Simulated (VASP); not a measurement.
# The low-index faces of Rb

Aim: compare the low-index faces of Rb at one level of theory.

Calculated with VASP 6.6.1; PBEsol; plane waves and PAW (Rb_pv).

Most raw output is cut from this account.

## 1. The structure

It takes space group Im-3m (No. 229, cubic). Conventional cell: a = 5.590 Å, b = 5.590 Å, c = 5.590 Å, α = 90.00°, β = 90.00°, γ = 90.00°. Nearest to Rb lie 8 Rb at 4.84 Å.

Coordinates:

```cif
data_structure
_symmetry_space_group_name_H-M 'Im-3m'
_symmetry_Int_Tables_number 229
_cell_length_a 5.5900
_cell_length_b 5.5900
_cell_length_c 5.5900
_cell_angle_alpha 90.000
_cell_angle_beta 90.000
_cell_angle_gamma 90.000
_cell_volume 174.68
loop_
_atom_site_label
_atom_site_type_symbol
_atom_site_symmetry_multiplicity
_atom_site_Wyckoff_symbol
_atom_site_fract_x
_atom_site_fract_y
_atom_site_fract_z
_atom_site_occupancy
Rb1 Rb 2 a 0.00000 0.00000 0.00000 1
```

## 2. The bulk reference, job relaxation, k-mesh 10×10×10

The bulk crystal is relaxed first, so that the slabs are cut at this functional's lattice.

The input, INCAR:

```
SYSTEM = Rb
PREC = Accurate
ENCUT = 420
EDIFF = 1E-06
NELM = 120
ISMEAR = 1
SIGMA = 0.15
LREAL = .FALSE.
ALGO = Normal
GGA = PS
NBANDS = 9
LORBIT = 11
LWAVE = .FALSE.
LCHARG = .FALSE.
KPAR = 4
IBRION = 2
NSW = 30
ISIF = 3
EDIFFG = -0.01
POTIM = 0.4
```

The input, POSCAR:

```
Rb
1.0
   -2.7950000000      2.7950000000      2.7950000000
    2.7950000000     -2.7950000000      2.7950000000
    2.7950000000      2.7950000000     -2.7950000000
Rb
1
Direct
    0.0000000000      0.0000000000      0.0000000000
```

The input, KPOINTS:

```
Automatic mesh
0
Gamma
10 10 10
0 0 0
```

Potentials, in the order of the species: Rb_pv (PBE family, release 64).

Run with:

```console
$ mpirun -np 4 vasp_std
```

Run time: 8.6 s. Hardware: 4 MPI ranks of AMD EPYC 9R45, shared host; peak memory 0.67 GiB; 32 s of CPU time.

This run has no spin polarisation. Its electron count is odd, so without a moment it is a metal by construction. The k-mesh is coarse for a metal. The PAW data sets were made with PBE, which is usual practice but a small mismatch for other functionals. The run keeps the 48 symmetry operations of its start, so it cannot find a distortion of lower symmetry.

The steps of the relaxation:

| step | energy less that of the first step (eV) | largest force (eV/Å) | pressure (GPa) | volume (Å³) |
| --- | --- | --- | --- | --- |
| 1 | 0.0000 | 0.0000 | -0.02 | 87.34 |
| 2 | 0.0000 | 0.0000 | -0.03 | 87.20 |
| 3 | -0.0001 | 0.0000 | -0.02 | 86.80 |
| 4 | 0.0000 | 0.0000 | 0.02 | 85.99 |
| 5 | -0.0001 | 0.0000 | 0.01 | 86.38 |

| conventional cell, symmetrised | before | after | change |
| --- | --- | --- | --- |
| a (Å) | 5.590 | 5.570 | -0.4 % |
| b (Å) | 5.590 | 5.570 | -0.4 % |
| c (Å) | 5.590 | 5.570 | -0.4 % |
| volume (Å³/atom) | 87.34 | 86.38 | -1.1 % |

The relaxed structure:

```xyz
1
Lattice="-2.7848 2.7848 2.7848 2.7848 -2.7848 2.7848 2.7848 2.7848 -2.7848" Properties=species:S:1:pos:R:3 pbc="T T T"
Rb    0.0000    0.0000    0.0000
```

Numbers from this step:

```
electronic cycles       : 29
electrons               : 7
free energy (TOTEN)     : -1.002 eV
energy at zero smearing : -1.001 eV
Fermi energy            : -1.093 eV
metallic                : yes
```

The run ended after 5 ionic steps, 0.000 eV below its first step, once forces and stress met EDIFFG = -0.01.

Energy at zero smearing: -1.00149 eV.

## 3. The bulk reference, job self-consistent run, k-mesh 12×12×12

The input, INCAR:

```
SYSTEM = Rb
PREC = Normal
ENCUT = 320
EDIFF = 1E-06
NELM = 120
ISMEAR = 1
SIGMA = 0.15
LREAL = .FALSE.
ALGO = Fast
GGA = PS
NBANDS = 9
LORBIT = 11
LWAVE = .FALSE.
LCHARG = .FALSE.
KPAR = 4
```

The input, POSCAR:

```
Rb
1.0
   -2.7847586042      2.7847586042      2.7847586042
    2.7847586042     -2.7847586042      2.7847586042
    2.7847586042      2.7847586042     -2.7847586042
Rb
1
Direct
    0.0000000000      0.0000000000      0.0000000000
```

The input, KPOINTS:

```
Automatic mesh
0
Gamma
12 12 12
0 0 0
```

Run with:

```console
$ mpirun -np 4 vasp_std
```

It took 2.4 s on 4 MPI ranks; peak memory 0.49 GiB; 7.5 s of CPU time.

This step gave:

```yaml
electronic_cycles: 10
free_energy_toten: -1.004 eV
energy_at_zero_smearing: -1.004 eV
fermi_energy: -1.104 eV
```

Energy at zero smearing: -1.00355 eV.

The run ends at a pressure of 0.00 GPa.

## 4. Relaxing the slab, 7 atoms, face Rb(110)

System of this step: Rb(110). The cell holds 7 atoms: 7 Rb. Its edges and angles: a = 5.570 Å, b = 4.823 Å, c = 38.629 Å, α = 90.0°, β = 90.0°, γ = 54.7°. It derives from Rb. 7 layers of bcc Rb, cut at this functional's lattice. Vacuum lies along c.

All atoms relax at the fixed cell.

The input, INCAR:

```
SYSTEM = Rb
PREC = Normal
ENCUT = 320
EDIFF = 1E-05
NELM = 120
ISMEAR = 1
SIGMA = 0.15
LREAL = .FALSE.
ALGO = Fast
GGA = PS
NBANDS = 31
LORBIT = 11
LWAVE = .FALSE.
LCHARG = .FALSE.
KPAR = 4
IBRION = 2
NSW = 40
ISIF = 2
EDIFFG = -0.03
POTIM = 0.4
MAXMIX = 40
```

The input, POSCAR:

```
Rb
1.0
    5.5695172084      0.0000000000      0.0000000000
    2.7847586042      3.9382433860      0.0000000000
    0.0000000000      0.0000000000     38.6294603160
Rb
7
Direct
    0.0000000000      0.0000000000      0.1941523400
    0.5000000000      0.0000000000      0.2961015600
    0.0000000000      0.0000000000      0.3980507800
    0.5000000000      0.0000000000      0.5000000000
    0.0000000000      0.0000000000      0.6019492200
    0.5000000000      0.0000000000      0.7038984400
    0.0000000000      0.0000000000      0.8058476600
```

The input, KPOINTS:

```
Automatic mesh
0
Gamma
8 8 1
0 0 0
```

Run with:

```console
$ mpirun -np 4 vasp_std
```

Run time: 38 s. Hardware: 4 MPI ranks; peak memory 1.7 GiB; 2.5 min of CPU time.

The run keeps the 8 symmetry operations of its start, so it cannot find a distortion of lower symmetry.

Hardly anything moved in the relaxation; the energy changed by under 0.2 meV an atom.

This step gave:

```yaml
electronic_cycles: 20
electrons: 49
free_energy_toten: -6.762 eV
energy_at_zero_smearing: -6.761 eV
fermi_energy: -1.372 eV
```

The start already met the threshold, so nothing moved, which says little where the restoring forces are soft.

## 5. Potential and states of the slab, 7 atoms, face Rb(110)

A static run writes the electrostatic potential without exchange and correlation (LVHAR), which is flat in the vacuum and gives the level to count from. The dipole correction cancels the field that unlike faces would set up across the vacuum.

The input, INCAR:

```
SYSTEM = Rb
PREC = Normal
ENCUT = 320
EDIFF = 1E-06
NELM = 120
ISMEAR = 1
SIGMA = 0.15
LREAL = .FALSE.
ALGO = Fast
GGA = PS
NBANDS = 31
LORBIT = 11
LWAVE = .FALSE.
LCHARG = .TRUE.
KPAR = 4
IDIPOL = 3
LDIPOL = .TRUE.
DIPOL = 0.5 0.5 0.5
LVHAR = .TRUE.
LVACPOTAV = .TRUE.
NEDOS = 1500
```

POSCAR is that of step 4.

KPOINTS is that of step 4.

Run with:

```console
$ mpirun -np 4 vasp_std
```

The job ended after 45 s (4 MPI ranks; peak memory 1.7 GiB; 3 min of CPU time).

Numbers from this step:

```yaml
electronic_cycles: 21
dipole_moment: 0, 0, 0 e·Å
vacuum_levels: 0.869, 0.869 eV
work_functions_of_the_upper_and_lower_face: 2.241, 2.241 eV
```

Zero at the Fermi level. Planar average of the electrostatic potential against height:

| height (Å) | planar average of the electrostatic potential (eV) |
| --- | --- |
| 0 | 2.26 |
| 1 | 2.26 |
| 2 | 2.26 |
| 3 | 2.25 |
| 4 | 2.20 |
| 5 | 1.99 |
| 6 | 1.17 |
| 7 | 0.510 |
| 8 | 0.687 |
| 9 | 1.53 |
| 10 | 1.42 |
| 11 | 0.693 |
| 12 | 0.742 |
| 13 | 1.59 |
| 14 | 1.33 |
| 15 | 0.682 |
| 16 | 0.761 |
| 17 | 1.65 |
| 18 | 1.24 |
| 19 | 0.655 |
| 20 | 0.761 |
| 21 | 1.70 |
| 22 | 1.17 |
| 23 | 0.667 |
| 24 | 0.792 |
| 25 | 1.74 |
| 26 | 1.10 |
| 27 | 0.659 |
| 28 | 0.814 |
| 29 | 1.78 |
| 30 | 1.04 |
| 31 | 0.572 |
| 32 | 0.557 |
| 33 | 1.60 |
| 34 | 2.11 |
| 35 | 2.23 |
| 36 | 2.26 |
| 37 | 2.26 |
| 38 | 2.26 |

Density of states in the PAW spheres, an atom over height of the layer and energy from the Fermi level.

Values in states/eV, 22 rows by 7 columns, each cell a mean:
```
0.241 0.217 0.214 0.221 0.214 0.217 0.241
0.226 0.258 0.258 0.262 0.258 0.258 0.226
0.172 0.159 0.159 0.163 0.159 0.159 0.172
0.135 0.136 0.140 0.134 0.140 0.136 0.135
0.094 0.091 0.092 0.089 0.092 0.091 0.094
0.052 0.073 0.064 0.072 0.064 0.073 0.052
0.011 0.024 0.027 0.026 0.027 0.024 0.011
0.000 0.000 0.000 0.000 0.000 0.000 0.000
0.000 0.000 0.000 0.000 0.000 0.000 0.000
0.000 0.000 0.000 0.000 0.000 0.000 0.000
0.000 0.000 0.000 0.000 0.000 0.000 0.000
0.000 0.000 0.000 0.000 0.000 0.000 0.000
0.000 0.000 0.000 0.000 0.000 0.000 0.000
0.000 0.000 0.000 0.000 0.000 0.000 0.000
0.000 0.000 0.000 0.000 0.000 0.000 0.000
0.000 0.000 0.000 0.000 0.000 0.000 0.000
0.000 0.000 0.000 0.000 0.000 0.000 0.000
0.000 0.000 0.000 0.000 0.000 0.000 0.000
0.000 0.000 0.000 0.000 0.000 0.000 0.000
0.000 0.000 0.000 0.000 0.000 0.000 0.000
0.000 0.000 0.000 0.000 0.000 0.000 0.000
0.000 0.000 0.000 0.000 0.000 0.000 0.000
```
Columns: height of the layer (Å) from 7.5 to 31.1; rows upwards: energy from the Fermi level (eV) from -7.9 to 0.5.

Valence density in the ca plane at fractional y = 0.000, with atoms of Rb within 0.2 Å of it. It is the smooth field of the valence electrons, not physical close to the nuclei.

Ten even steps from '0' (0.0 e/Å³) to '9' (1.7 e/Å³), each cell a mean:
```
00000037996300000000000000014798620000000000
00000024664100000000000000002565310000000000
00000001221000000000000000000122100000000000
00000000000000000000000000000000000000000000
00000000000000000012210000000000000000000000
20000000000000000246641000000000000000000000
31000000000000001479962000000000000000000000
31000000000000001489973000000000000000000000
20000000000000000368752000000000000000000000
10000000000000000134420000000000000000000000
00000000000000000001100000000000000000000000
00000000110000000000000000000111000000000000
00000013442100000000000000001344200000000000
00000026885200000000000000013687510000000000
00000147997300000000000000014899620000000000
```
Columns run along c (16.0 Å, from fractional 0.52 to 0.94 of the cell), rows up along a (5.6 Å). Atoms in or near the plane, at fractional coordinates: Rb at (0.60, 0.00), Rb at (0.70, 0.50), Rb at (0.81, 0.00).

The map of layer states is cut here 0.5 eV above the Fermi level, so it leaves out the states above that.

The vacuum level lies 2.24 eV above the Fermi level at the upper face; both faces agree, as the slab has next to no dipole.

The program warns that it found no field-free vacuum at its default tolerance, so these levels carry more doubt.

On this mesh the fine structure of the density of states is sampling noise, and high empty states may be cut by the number of bands.

## 6. Surface relaxation, 9 atoms, face Rb(100)

System of this step: Rb(100). The cell holds 9 atoms: 9 Rb. Cell: a = 5.570 Å, b = 5.570 Å, c = 37.278 Å, α = 90.0°, β = 90.0°, γ = 90.0°. It derives from Rb. 9 layers of bcc Rb, cut at this functional's lattice. Vacuum lies along c.

The input, INCAR:

```
SYSTEM = Rb
PREC = Normal
ENCUT = 320
EDIFF = 1E-05
NELM = 120
ISMEAR = 1
SIGMA = 0.15
LREAL = .FALSE.
ALGO = Fast
GGA = PS
NBANDS = 40
LORBIT = 11
LWAVE = .FALSE.
LCHARG = .FALSE.
KPAR = 4
IBRION = 2
NSW = 40
ISIF = 2
EDIFFG = -0.03
POTIM = 0.4
MAXMIX = 40
```

The input, POSCAR:

```
Rb
1.0
    5.5695172084      0.0000000000      0.0000000000
    0.0000000000      5.5695172084      0.0000000000
    0.0000000000      0.0000000000     37.2780688336
Rb
9
Direct
    0.0000000000      0.0000000000      0.2011906800
    0.5000000000      0.5000000000      0.2758930100
    0.0000000000      0.0000000000      0.3505953400
    0.5000000000      0.5000000000      0.4252976700
    0.0000000000      0.0000000000      0.5000000000
    0.5000000000      0.5000000000      0.5747023300
    0.0000000000      0.0000000000      0.6494046600
    0.5000000000      0.5000000000      0.7241069900
    0.0000000000      0.0000000000      0.7988093200
```

The input, KPOINTS:

```
Automatic mesh
0
Gamma
6 6 1
0 0 0
```

Run with:

```console
$ mpirun -np 4 vasp_std
```

Elapsed: 29 s, on 4 MPI ranks; peak memory 1.5 GiB.

The run keeps the 16 symmetry operations of its start, so it cannot find a distortion of lower symmetry.

No atom moved by 0.005 Å in the relaxation.

Numbers from this step:

```yaml
electronic_cycles: 20
electrons: 63
free_energy_toten: -8.646 eV
energy_at_zero_smearing: -8.639 eV
fermi_energy: -1.412 eV
```

The start already met the threshold, so nothing moved, which says little where the restoring forces are soft.

## 7. Vacuum level and density of states, 9 atoms, face Rb(100)

The input, INCAR:

```
SYSTEM = Rb
PREC = Normal
ENCUT = 320
EDIFF = 1E-06
NELM = 120
ISMEAR = 1
SIGMA = 0.15
LREAL = .FALSE.
ALGO = Fast
GGA = PS
NBANDS = 40
LORBIT = 11
LWAVE = .FALSE.
LCHARG = .TRUE.
KPAR = 4
IDIPOL = 3
LDIPOL = .TRUE.
DIPOL = 0.5 0.5 0.5
LVHAR = .TRUE.
LVACPOTAV = .TRUE.
NEDOS = 1500
```

POSCAR is that of step 6.

KPOINTS is that of step 6.

Run with:

```console
$ mpirun -np 4 vasp_std
```

It took 37 s on 4 MPI ranks; peak memory 1.5 GiB; 2.4 min of CPU time.

This step gave:

```
electronic cycles                          : 22
Fermi energy                               : -1.411 eV
vacuum levels                              : 0.726, 0.726 eV
work functions of the upper and lower face : 2.138, 2.138 eV
```

The planar average of the electrostatic potential oscillates, so the rows of the table below give means over windows of 2.88 Å about each position, cut where the curve ends. Its maxima inside the range that stand out by 2 % of the span (Å: eV): 10.2: 1.22, 13.1: 1.20, 16.0: 1.18, 18.6: 1.26, 21.3: 1.18, 24.2: 1.20, 27.1: 1.22. Its minima: 8.8: 0.953, 11.6: 0.973, 14.5: 0.955, 17.2: 1.00, 20.1: 1.00, 22.7: 0.955, 25.6: 0.973, 28.5: 0.953.

Zero at the Fermi level. The planar average of the electrostatic potential by height; means over each step:

height (Å), planar average of the electrostatic potential (eV) and a bar from the least value:
```
     1.44       2.15 ##############################
     4.32       2.03 ###########################
     7.20       1.11 #
    10.08       1.11 #
    12.96       1.10 
    15.84       1.09 
    18.72       1.15 ##
    21.60       1.09 
    24.48       1.10 
    27.36       1.11 #
    30.24       1.15 ##
    33.12       2.06 ###########################
    36.00       2.15 ##############################
```

Density of states in the PAW spheres, an atom over height of the layer and energy from the Fermi level.

Ten even steps from '0' (0.000 states/eV) to '9' (0.287 states/eV), each cell a mean:
```
899999998
777777777
567656765
333343333
233333332
122111221
000000000
000000000
000000000
000000000
000000000
000000000
000000000
000000000
000000000
000000000
000000000
000000000
000000000
000000000
000000000
000000000
```
Columns: height of the layer (Å) from 7.5 to 29.8; rows upwards: energy from the Fermi level (eV) from -7.9 to 0.5.

Valence density in the ca plane at fractional y = 0.000, with atoms of Rb within 0.2 Å of it. It is the smooth field of the valence electrons, not physical close to the nuclei.

Ten steps, logarithmic in the rise over the least value, from '0' (0.0 e/Å³) to '9' (1.7 e/Å³), each cell a mean:
```
99752111111368999863111111258999864100000000
88632111111357898742111111247898753100000000
76421111111235676531111111134676532000000000
43211111111123343211111111112344321000000000
21111111111111121111111111111121110000000000
11111111111111111111111111111111100000000000
11111111111111111111111111111111000000000000
11111111111111111111111111111111000000000000
11111111111111111111111111111111100000000000
11111111111111111111111111111111100000000000
22111111111112232211111111112222210000000000
54321111111124555321111111123555421000000000
87531111111246887642111111236788742100000000
98742111111368999753111111257999863100000000
99752111112478999863111111358999974100000000
```
Columns run along c (16.0 Å, from fractional 0.50 to 0.93 of the cell), rows up along a (5.6 Å). Atoms in or near the plane, at fractional coordinates: Rb at (0.65, 0.00), Rb at (0.80, 0.00).

The map of layer states is cut here 0.5 eV above the Fermi level, so it leaves out the states above that.

The vacuum level lies 2.14 eV above the Fermi level at the upper face; both faces agree, as the slab has next to no dipole.

The program warns that it found no field-free vacuum at its default tolerance, so these levels carry more doubt.

On this mesh the fine structure of the density of states is sampling noise, and high empty states may be cut by the number of bands.

[end of part 1 of 2]

[Lines on the potential files, build, host, timing and source positions are cut from VASP's logs without a mark.]

[Logs are printed without paths, hosts, clocks, repeated set-up lines and the standing remarks that a program may print on its own settings, such as how far it seeks lower states.]

[Hosts, paths, dates, database ids (printed as entryN), source tags and the programs' standing remarks are cut or masked in the printed files.]

[Runs that stopped without an error message from VASP are left out.]

[In band tables of VASP the shares of atoms and orbitals are scaled to a sum of 1 inside the atoms' spheres.]
